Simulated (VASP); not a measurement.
Output of a VASP run:

File OUTCAR:
```
 ion  position               nearest neighbor table
   1  0.500  0.500  0.000-   7 2.74   6 2.74   8 2.74   5 2.74
   2  0.250  0.750  0.500-   6 2.74   5 2.74   7 2.74   8 2.74
   3  0.000  0.000  0.000-   5 2.71   6 2.71   7 2.71   8 2.71
   4  0.750  0.250  0.500-   5 2.71   6 2.71   7 2.71   8 2.71
   5  0.375  0.371  0.496-   3 2.71   4 2.71   1 2.74   2 2.74
   6  0.629  0.125  0.004-   3 2.71   4 2.71   2 2.74   1 2.74
   7  0.875  0.879  0.504-   3 2.71   4 2.71   1 2.74   2 2.74
   8  0.121  0.625  0.996-   3 2.71   4 2.71   2 2.74   1 2.74
  LATTYP: Found a body centered tetragonal cell.
 ALAT       =     6.3123940000
 C/A-ratio  =     1.9778502419
 Subroutine PRICEL returns:
 Original cell was already a primitive cell.
 Subroutine GETGRP returns: Found  8 space group operations
The static configuration has the point symmetry S_4 .
 The point group associated with its full space group is D_2d.
The dynamic configuration has the point symmetry S_4 .
 Subroutine INISYM returns: Found  8 space group operations
 Subroutine IBZKPT returns following result:
 Found      6 irreducible k-points:

 Following reciprocal coordinates:
            Coordinates               Weight
  0.000000  0.000000  0.000000      1.000000
  0.333333  0.000000  0.000000      8.000000
  0.333333  0.333333  0.000000      8.000000
 -0.333333  0.333333  0.000000      4.000000
 -0.333333  0.333333  0.333333      4.000000
 -0.333333 -0.333333  0.333333      2.000000
   k-points           NKPTS =      6   k-points in BZ     NKDIM =      6   number of bands    NBANDS=     43
   number of dos      NEDOS =    301   number of ions     NIONS =      8
   total plane-waves  NPLWV = 110592
   dimension x,y,z NGX =    48 NGY =   48 NGZ =   48
   dimension x,y,z NGXF=    96 NGYF=   96 NGZF=   96
   ions per type =               2   2   4
   PREC   = accura    normal or accurate (medium, high low for compatibility)
   ISTART =      0    job   : 0-new  1-cont  2-samecut
   ICHARG =      2    charge: 1-file 2-atom 10-const
   ISPIN  =      1    spin polarized calculation?
   LNONCOLLINEAR =      F non collinear calculations
   LSORBIT =      F    spin-orbit coupling
   INIWAV =      1    electr: 0-lowe 1-rand  2-diag
   ENCUT  =  300.0 eV  22.05 Ry    4.70 a.u.  10.84 10.84 10.84*2*pi/ulx,y,z
   NELM   =    100;   NELMIN=  2; NELMDL= -5     # of ELM steps
   EDIFF  = 0.1E-05   stopping-criterion for ELM
   LREAL  =      F    real-space projection
   NLSPLINE    = F    spline interpolate recip. space projectors
   LMAXMIX     =    4 max onsite mixed and CHGCAR
   VOSKOWN=      0    Vosko Wilk Nusair interpolation
   EDIFFG = 0.1E-04   stopping-criterion for IOM
   NSW    =      0    number of steps for IOM
   NBLOCK =      1;   KBLOCK =      1    inner block; outer block
   IBRION =     -1    ionic relax: 0-MD 1-quasi-New 2-CG
   NFREE  =      0    steps in history (QN), initial steepest desc. (CG)
   ISIF   =      2    stress and relaxation
   ISYM   =      2    0-nonsym 1-usesym 2-fastsym
   TEIN   =    0.0    initial temperature
   TEBEG  =    0.0;   TEEND  =   0.0 temperature during run
   SMASS  =  -3.00    Nose mass-parameter (am)
   PSTRESS=    0.0 pullay stress
   NELECT =      72.0000    total number of electrons
   EFERMI =   0.00;   METHOD = LEGACY
   ISMEAR =    -1;   SIGMA  =   0.10  broadening in eV -4-tet -1-fermi 0-gaus
   IALGO  =     38    algorithm
   LDIAG  =      T    sub-space diagonalisation (order eigenvalues)
   IMIX   =      4    mixing-type and parameters
     AMIX     =   0.40;   BMIX     =  1.00
     AMIX_MAG =   1.60;   BMIX_MAG =  1.00
     AMIN     =   0.10
   GGA     = PE    functional components
   VOSKOWN =     0    Vosko Wilk Nusair interpolation
   LHFCALC =     F    Hartree Fock is set to
   LHFONE  =     F    Hartree Fock one center treatment
   AEXX    =    0.0000 exact exchange contribution
   IVDW    =     0    specifies the selected vdW correction
   LEPSILON=     F    determine dielectric tensor
   LRPA    =     F    only Hartree local field effects (RPA)
  energy-cutoff  :      300.00
  volume of cell :      248.74
...
```

File OSZICAR:
```
       N       E                     dE             d eps       ncg     rms          rms(c)
DAV:   1     0.475044563612E+03    0.47504E+03   -0.23263E+04   524   0.109E+03
DAV:   2     0.262806455827E+02   -0.44876E+03   -0.43700E+03   552   0.307E+02
DAV:   3    -0.235216057705E+02   -0.49802E+02   -0.49048E+02   631   0.125E+02
DAV:   4    -0.255565930458E+02   -0.20350E+01   -0.20264E+01   632   0.246E+01
DAV:   5    -0.256261529569E+02   -0.69560E-01   -0.69519E-01   776   0.482E+00    0.132E+01
DAV:   6    -0.249094531699E+02    0.71670E+00   -0.25328E+00   562   0.165E+01    0.904E+00
DAV:   7    -0.248980473710E+02    0.11406E-01   -0.10304E+00   720   0.508E+00    0.400E+00
DAV:   8    -0.248973931126E+02    0.65426E-03   -0.39103E-02   594   0.114E+00    0.154E+00
DAV:   9    -0.248965547577E+02    0.83835E-03   -0.14379E-02   728   0.897E-01    0.515E-01
DAV:  10    -0.248973122494E+02   -0.75749E-03   -0.37511E-03   556   0.308E-01    0.693E-02
DAV:  11    -0.248972969557E+02    0.15294E-04   -0.51675E-04   680   0.192E-01    0.609E-02
DAV:  12    -0.248973382773E+02   -0.41322E-04   -0.92391E-05   589   0.514E-02    0.246E-02
DAV:  13    -0.248973627732E+02   -0.24496E-04   -0.26958E-05   552   0.232E-02    0.493E-03
DAV:  14    -0.248973649396E+02   -0.21664E-05   -0.19976E-06   493   0.897E-03    0.287E-03
DAV:  15    -0.248973650073E+02   -0.67635E-07   -0.13616E-06   392   0.578E-03
   1 F= -.24897365E+02 E0= -.24892830E+02  d E =-.907050E-02
```

File OUTCAR:
```
------------------------ aborting loop because EDIFF is reached ----------------------------------------
  FORCE on cell =-STRESS in cart. coord.  units (eV):
  Direction    XX          YY          ZZ          XY          YZ          ZX
  --------------------------------------------------------------------------------------
  Total        9.2990201      9.2990201      9.0524180      0.0000000      0.0000000      0.0000000
  in kB       59.8965855     59.8965855     58.3081792      0.0000000      0.0000000      0.0000000
  external PRESSURE =      59.3671167 kB  Pullay stress =       0.0000000 kB
  volume of cell :      248.74
      direct lattice vectors                 reciprocal lattice vectors
    -3.156197000  3.156197000  6.242485000     0.000000000  0.158418502  0.080096308
     3.156197000 -3.156197000  6.242485000     0.158418502  0.000000000  0.080096308
     3.156197000  3.156197000 -6.242485000     0.158418502  0.158418502  0.000000000
  FREE ENERGIE OF THE ION-ELECTRON SYSTEM (eV)
  ---------------------------------------------------
  free  energy   TOTEN  =       -24.8973650073 eV

  energy  without entropy=      -24.8882945062  energy(sigma->0) =      -24.89282976
```
(Selected blocks of OUTCAR.)

**POSCAR**
```
InAgTe2
1
   -3.1561970000     3.1561970000     6.2424850000
    3.1561970000    -3.1561970000     6.2424850000
    3.1561970000     3.1561970000    -6.2424850000
In Ag Te
2 2 4
Direct
  0.5000000000   0.5000000000   0.0000000000
  0.2500000000   0.7500000000   0.5000000000
  0.0000000000   0.0000000000   0.0000000000
  0.7500000000   0.2500000000   0.5000000000
  0.3750000000   0.3713500000   0.4963500000
  0.6286500000   0.1250000000   0.0036500000
  0.8750000000   0.8786500000   0.5036500000
  0.1213500000   0.6250000000   0.9963500000
```

**Question.** Write an INCAR and KPOINTS that could have produced this output.

**Answer.** One answer among several that fit: the input of the run itself, PBE GGA, plane waves, VASP's PBE PAW potentials (set 64).

**INCAR**
```
! general
SYSTEM  = InAgTe2
PREC    = Accurate
ENCUT   = 300   ! plane-wave cut-off (eV)
LREAL   = .FALSE.
LASPH   = .TRUE.   ! aspherical one-centre terms

! electronic loop
EDIFF   = 1E-6
NELM    = 100   ! most electronic steps
ALGO    = Normal   ! blocked Davidson
LMAXMIX = 4   ! l cut-off of mixed one-centre charges

! smearing
ISMEAR  = -1   ! Fermi-Dirac
SIGMA   = 0.1   ! width (eV)

! functional
GGA     = PE

! ions
ISIF    = 2   ! forces and stress, cell fixed

! output
LWAVE   = .FALSE.
LCHARG  = .FALSE.
```

### KPOINTS
```
kpoints
0
Gamma
  3 3 3
0 0 0
```

POTCAR, in this order: In_d Ag Te (PBE.64 set). Program: vasp_std.

At this cut-off the stress carries a Pulay error, which pulls relaxed volumes low.

The structure comes from a computed database's InAgTe2 entry; how it stands against other phases isn't given here. The cell was not relaxed at this level, and its volume differs by -5.9 % from the start's. The k-mesh is coarse (spacing up to 0.47 per Å, 2π included), so the numbers may not be converged in it.
